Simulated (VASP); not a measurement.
The input files of a VASP run:

### INCAR
```
SYSTEM = Hf
PREC = Accurate
ENCUT = 400
EDIFF = 1E-6
NELM = 100
ALGO = Normal
LREAL = .FALSE.
LASPH = .TRUE.
ISMEAR = 1
SIGMA = 0.1
GGA = PE
LMAXMIX = 6
LWAVE = .FALSE.
LCHARG = .FALSE.
ISIF = 2
```

**KPOINTS**
```
Automatic mesh
0
Gamma
10 10 6
0 0 0
```

### POSCAR
```
Hf
1
    1.5950000000    -2.7626210000     0.0000000000
    1.5950000000     2.7626210000     0.0000000000
    0.0000000000     0.0000000000     5.0500000000
Hf
2
Cartesian
  0.3333330000   0.6666670000   0.2500000000
  0.6666670000   0.3333330000   0.7500000000
```

POTCAR, in this order: Hf_pv (PBE.64 set). Program: vasp_std.

Output of the run:

### standard output
```
 POSCAR found type information on POSCAR Hf
 POSCAR found :  1 types and       2 ions
 Reading from existing POTCAR
 Reading from existing POTCAR
 LDA part: xc-table for (Slater+PW92), standard interpolation

 -----------------------------------------------------------------------------
|                                                                             |
|           W    W    AA    RRRRR   N    N  II  N    N   GGGG   !!!           |
|           W    W   A  A   R    R  NN   N  II  NN   N  G    G  !!!           |
|           W    W  A    A  R    R  N N  N  II  N N  N  G       !!!           |
|           W WW W  AAAAAA  RRRRR   N  N N  II  N  N N  G  GGG   !            |
|           WW  WW  A    A  R   R   N   NN  II  N   NN  G    G                |
|           W    W  A    A  R    R  N    N  II  N    N   GGGG   !!!           |
|                                                                             |
|     The distance between some ions is very small. Please check the          |
|     nearest-neighbor list in the OUTCAR file.                               |
|     I HOPE YOU KNOW WHAT YOU ARE DOING!                                     |
|                                                                             |
 -----------------------------------------------------------------------------

 POSCAR, INCAR and KPOINTS ok, starting setup
 WAVECAR not read
 entering main loop
       N       E                     dE             d eps       ncg     rms          rms(c)
DAV:   1     0.687648292000E+03    0.68765E+03   -0.12242E+04  9648   0.118E+03
DAV:   2     0.592358401354E+03   -0.95290E+02   -0.94042E+02 10546   0.322E+02
DAV:   3     0.589860447569E+03   -0.24980E+01   -0.24891E+01 10788   0.463E+01
DAV:   4     0.589819525412E+03   -0.40922E-01   -0.40915E-01 12426   0.635E+00
DAV:   5     0.589818932681E+03   -0.59273E-03   -0.59273E-03 11122   0.551E-01    0.107E+03
DAV:   6     0.604175390300E+03    0.14356E+02   -0.31671E+01  9370   0.505E+01    0.537E+02
DAV:   7     0.604967606676E+03    0.79222E+00   -0.21481E+01 10182   0.376E+01    0.275E+01
DAV:   8     0.605423167927E+03    0.45556E+00   -0.28452E+00  8980   0.142E+01    0.421E+01
DAV:   9     0.605413656108E+03   -0.95118E-02   -0.12160E-01  9984   0.270E+00    0.376E+01
DAV:  10     0.605416374011E+03    0.27179E-02   -0.30884E-02  9850   0.904E-01    0.746E+00
DAV:  11     0.605417027201E+03    0.65319E-03   -0.11311E-03 10648   0.384E-01    0.654E+00
DAV:  12     0.605417138830E+03    0.11163E-03   -0.32850E-04 10672   0.161E-01    0.481E+00
DAV:  13     0.605417418462E+03    0.27963E-03   -0.32774E-04  9562   0.173E-01    0.288E+00
DAV:  14     0.605417557974E+03    0.13951E-03   -0.43148E-04  9980   0.193E-01    0.834E-01
DAV:  15     0.605417566309E+03    0.83353E-05   -0.57767E-05 12696   0.668E-02    0.142E-01
DAV:  16     0.605417564883E+03   -0.14263E-05   -0.30794E-06  8700   0.150E-02    0.511E-02
DAV:  17     0.605417564427E+03   -0.45635E-06   -0.17047E-06  6524   0.133E-02
   1 F= 0.60541756E+03 E0= 0.60541749E+03  d E =0.211909E-03
```

**OUTCAR**
```
------------------------ aborting loop because EDIFF is reached ----------------------------------------
  FORCE on cell =-STRESS in cart. coord.  units (eV):
  Direction    XX          YY          ZZ          XY          YZ          ZX
  --------------------------------------------------------------------------------------
  Total      396.3180315    397.0302210    877.2552325   -390.6927029   -585.1948193    585.0159497
  in kB    14267.6039215  14293.2430238  31581.5309980 -14065.0898961 -21067.2420536  21060.8026771
  external PRESSURE =   20047.4593145 kB  Pullay stress =       0.0000000 kB
  volume of cell :       44.50
      direct lattice vectors                 reciprocal lattice vectors
     1.595000000 -2.762621000  0.000000000     0.313479624 -0.180987548  0.000000000
     1.595000000  2.762621000  0.000000000     0.313479624  0.180987548  0.000000000
     0.000000000  0.000000000  5.050000000     0.000000000  0.000000000  0.198019802
 POSITION                                       TOTAL-FORCE (eV/Angst)
 -----------------------------------------------------------------------------------
      1.92833     -2.09595      0.25000     -1170.143758   1170.562334  -1755.821984
      0.66667      0.33333      0.75000      1170.143758  -1170.562334   1755.821984
 -----------------------------------------------------------------------------------
    total drift:                               -0.000007      0.000013      0.000038
  FREE ENERGIE OF THE ION-ELECTRON SYSTEM (eV)
  ---------------------------------------------------
  free  energy   TOTEN  =       605.4175644267 eV

  energy  without entropy=      605.4173525177  energy(sigma->0) =      605.41749379
```
(Selected blocks of OUTCAR.)

**Question.** Read the log: what went wrong, and how is it fixed?

**Answer.** The cause: fractional coordinates stand under the word Cartesian. The run ends without an error. Against the sound run, the energy per atom (σ→0) increases by 312.630 eV/atom; the pressure increases by 2003.79 GPa; the largest force goes up by 2412.957 eV/Å. To mend it, correct POSCAR.
POSCAR:
```
Hf
1
    1.5950000000    -2.7626210000     0.0000000000
    1.5950000000     2.7626210000     0.0000000000
    0.0000000000     0.0000000000     5.0500000000
Hf
2
Direct
  0.3333330000   0.6666670000   0.2500000000
  0.6666670000   0.3333330000   0.7500000000
```
The mended run (PBE GGA, plane waves, VASP's PBE PAW potentials (set 64)) converges, and its OSZICAR ends with
```
   1 F= -.19843124E+02 E0= -.19842705E+02  d E =-.125759E-02
```

The compound is Hf in the hcp structure. The cell was not relaxed at this level, atoms are displaced from their ideal sites.
